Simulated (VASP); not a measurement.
# YS (Fm-3m) in VASP: further runs, part 2 of 2

VASP 6.6.1.

### Step 4. Single point, PBEsol

File INCAR:

```
ALGO = Normal ; EDIFF = 1E-6
ENCUT = 500 ; GGA = PS
GGA_COMPAT = False ; ISIF = 2
ISMEAR = -1 ; LASPH = True
LCHARG = False ; LREAL = False
LWAVE = False ; NBANDS = 16
NELM = 120 ; PREC = Accurate
SIGMA = 0.1
```

File KPOINTS:

```
k-points
0
Gamma
  8 8 8
```

File POSCAR:

```
YS
1.0
    0.0000000000      2.8012550000      2.8012550000
    2.8012550000      0.0000000000      2.8012550000
    2.8012550000      2.8012550000      0.0000000000
S Y
1 1
Direct
    0.0000000000      0.0000000000      0.0000000000
    0.5000000000      0.5000000000      0.5000000000
```

Potentials or basis: VASP PAW PBE potentials, release 64 (S, Y_sv).

Command:

```bash
cat potpaw_PBE.64/S/POTCAR potpaw_PBE.64/Y_sv/POTCAR > POTCAR
mpirun -np 1 vasp_std > vasp.out
```

OUTCAR:

```text
EDIFF = 1E-6
   ENCUT = 500
   GGA = PS
   ISIF = 2
   ISMEAR = -1
   LASPH = True
   LREAL = False
   NELM = 120
   PREC = Accurate

 ion  position               nearest neighbor table
   1  0.000  0.000  0.000-   2 2.80   2 2.80   2 2.80   2 2.80   2 2.80   2 2.80
   2  0.500  0.500  0.500-   1 2.80   1 2.80   1 2.80   1 2.80   1 2.80   1 2.80

  LATTYP: Found a face centered cubic cell.
 ALAT       =     5.6025100000

  Lattice vectors:

 A1 = (   0.0000000000,   2.8012550000,   2.8012550000)
 A2 = (   2.8012550000,   0.0000000000,   2.8012550000)
 A3 = (   2.8012550000,   2.8012550000,   0.0000000000)

Analysis of symmetry for initial positions (statically):
=====================================================================
 Subroutine PRICEL returns:
 Original cell was already a primitive cell.

 Routine SETGRP: Setting up the symmetry group for a
 face centered cubic supercell.

 Subroutine GETGRP returns: Found 48 space group operations
 (whereof 48 operations were pure point group operations)
 out of a pool of 48 trial point group operations.

The static configuration has the point symmetry O_h .

Analysis of symmetry for dynamics (positions and initial velocities):
=====================================================================
 Subroutine PRICEL returns:
 Original cell was already a primitive cell.

 Routine SETGRP: Setting up the symmetry group for a
 face centered cubic supercell.

 Subroutine GETGRP returns: Found 48 space group operations
 (whereof 48 operations were pure point group operations)
 out of a pool of 48 trial point group operations.

The dynamic configuration has the point symmetry O_h .

 Subroutine INISYM returns: Found 48 space group operations
 (whereof 48 operations are pure point group operations),
 and found     1 'primitive' translations

----------------------------------------------------------------------------------------

                                     Primitive cell

[... 109 lines left out ...]
     AMIX     =   0.40;   BMIX     =  1.00
     AMIX_MAG =   1.60;   BMIX_MAG =  1.00
  volume/ion in A,a.u.               =      21.98       148.34
  Fermi-wavevector in a.u.,A,eV,Ry     =   1.192693  2.253862 19.354498  1.422515
  Thomas-Fermi vector in A             =   2.328725
   LORBIT       =      0    0 simple, 1 ext, 2 COOP (PROOUT), +10 PAW based schemes
   GGA     = PS    functional components
   LHFCALC =     F    Hartree Fock is set to
   AEXX    =    0.0000 exact exchange contribution
   IVDW    =     0    specifies the selected vdW correction
   LEPSILON=     F    determine dielectric tensor
   LRPA    =     F    only Hartree local field effects (RPA)
 non-spin polarized calculation
  energy-cutoff  :      500.00
  volume of cell :       43.96
 maximum number of plane-waves:      1139
 NGX is ok and might be reduce to    30
   NGX = 15   NGY = 15   NGZ = 15

 number of electron      17.0000000 magnetization

 Free energy of the ion-electron system (eV)
  ---------------------------------------------------
  ext. energy  EPLUGINS =         0.00000000
  ---------------------------------------------------
  free energy    TOTEN  =       -15.41165451 eV

  energy without entropy =      -15.37500087  energy(sigma->0) =      -15.39332769

 E-fermi :   6.2712     XC(G=0): -10.4028

 val. band max:        6.2526624585   @ k =   0.1250   0.0000   0.0000
 cond. band min:       6.2784191903   @ k =   0.3750   0.1250   0.0000
 fundamental gap:      0.0257567318
 Fermi energy:         6.2712222943

 k-point     1 :       0.0000    0.0000    0.0000
  band No.  band energies     occupation
      1     -37.1998      2.00000
      2     -17.1512      2.00000
      3     -17.1512      2.00000
      4     -17.1512      2.00000
      5      -8.6179      2.00000
      6       2.8686      2.00000
[... 433 lines left out ...]
      3     -17.2534      2.00000
      4     -17.2050      2.00000
      5      -7.6484      2.00000
      6      -0.0404      2.00000
[... 8 lines left out ...]
     15      13.1412      0.00000
     16      13.6184      0.00000

 [... further k-points ...]

------------------------ aborting loop because EDIFF is reached ----------------------------------------

  FORCE on cell =-STRESS in cart. coord.  units (eV):
  Direction    XX          YY          ZZ          XY          YZ          ZX
  --------------------------------------------------------------------------------------
  -------------------------------------------------------------------------------------
  Total       -1.8467001     -1.8467001     -1.8467001      0.0000000      0.0000000      0.0000000
  in kB      -67.3006146    -67.3006146    -67.3006146      0.0000000      0.0000000      0.0000000
  external PRESSURE =     -67.3006146 kB  Pullay stress =       0.0000000 kB

 VOLUME and BASIS-vectors are now :
 -----------------------------------------------------------------------------
  energy-cutoff  :      500.00
  volume of cell :       43.96
      direct lattice vectors                 reciprocal lattice vectors
     0.000000000  2.801255000  2.801255000    -0.178491426  0.178491426  0.178491426
     2.801255000  0.000000000  2.801255000     0.178491426 -0.178491426  0.178491426
     2.801255000  2.801255000  0.000000000     0.178491426  0.178491426 -0.178491426

 POSITION                                       TOTAL-FORCE (eV/Angst)
 -----------------------------------------------------------------------------------
      0.00000      0.00000      0.00000         0.000000      0.000000      0.000000
      2.80125      2.80125      2.80125        -0.000000     -0.000000     -0.000000
 -----------------------------------------------------------------------------------
    total drift:                                0.000000     -0.000000      0.000000

  FREE ENERGIE OF THE ION-ELECTRON SYSTEM (eV)
  ---------------------------------------------------
  free  energy   TOTEN  =       -15.4116545089 eV

  energy  without entropy=      -15.3750008653  energy(sigma->0) =      -15.39332769
```

stdout:

```text
POSCAR found type information on POSCAR S Y
 POSCAR found :  2 types and       2 ions
 scaLAPACK will be used
 -----------------------------------------------------------------------------
|                                                                             |
|                                                                             |
|     You enforced a specific xc type in the INCAR file but a different       |
|     I HOPE YOU KNOW WHAT YOU ARE DOING!                                     |
|                                                                             |
 -----------------------------------------------------------------------------

 LDA part: xc-table for (Slater+PW92), standard interpolation
 POSCAR, INCAR and KPOINTS ok, starting setup
 FFT: planning ... GRIDC
 FFT: planning ... GRID_SOFT
 FFT: planning ... GRID
 WAVECAR not read
 entering main loop
```

Run time: 11 s. Hardware: 1 thread of Intel Xeon 6975P-C (Granite Rapids), shared host; peak memory 0.18 GiB.

What came out:

```
Free energy            : -15.4117 eV
Pressure               : -6.7 GPa
Band gap on the k mesh : zero (an odd number of electrons rules out a gap without spin polarisation)
```

Caveat: the cell stands under tension; the PAW data sets were made with another functional, which shifts forces and pressure a little.

### Step 5. Overview

| k mesh | smearing | gap on the mesh (eV) | pressure (GPa) |
| --- | --- | --- | --- |
| 6 × 6 × 6 | fermi-dirac 0.1 eV | none | -6.8 |
| 6 × 6 × 6 | tetrahedron | none | -6.8 |
| 8 × 8 × 8 | fermi-dirac 0.1 eV | none | -6.7 |

Alike in all rows: task single point; level PBEsol; potentials or basis VASP PAW PBE potentials, release 64 (S, Y_sv); no spin polarisation; cell as given; cutoff (eV) 500.

Caveats: the cell stands under tension; the PAW data sets were made with another functional, which shifts forces and pressure a little; tetrahedron occupations give inexact forces and stress in metals (at least some runs).

Total energies depend on the potentials used, so only differences within one code and one set of settings carry meaning.
